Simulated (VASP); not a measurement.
Here is the system, in a cell that is already compressed (its pressure is about 20.5 GPa at the first step):

```
CELL_PARAMETERS angstrom
      1.44200    -2.49763     0.00000
      1.44200     2.49763     0.00000
      0.00000     0.00000     4.76206
ATOMIC_POSITIONS crystal
  Cd 0.33333 0.66667 0.25000
  Cd 0.66667 0.33333 0.75000
```

Calculation: PBEsol GGA, VASP's PBE PAW potentials (set 64) (plane waves; VASP). Settings: 500 eV cut-off, 14×14×8 Γ-centred mesh, first-order Methfessel-Paxton smearing of 0.10 eV, potentials Cd.

Energy and stress use the plane-wave basis of the starting cell.

Q: The ions, cell shape and volume at an external pressure of 30.0 GPa are relaxed. Which structure does the run end with?

A: 
```
CELL_PARAMETERS angstrom
      1.40440    -2.43249     0.00000
      1.40440     2.43249     0.00000
      0.00000     0.00000     4.77595
ATOMIC_POSITIONS crystal
  Cd 0.33333 0.66667 0.25000
  Cd 0.66667 0.33333 0.75000
```
Space group P6_3/mmc (194), at a tolerance of 0.03 Å.

Q: How do energy and volume change from the first to the last step?

A: The energy (σ→0) changes by +126.6 meV/atom and the volume by -4.9 %, in 12 ionic steps.

The compound is Cd in the hcp structure. This run relaxes it under an external pressure of 30 GPa. Symmetry was kept, so distortions that lower it aren't found.
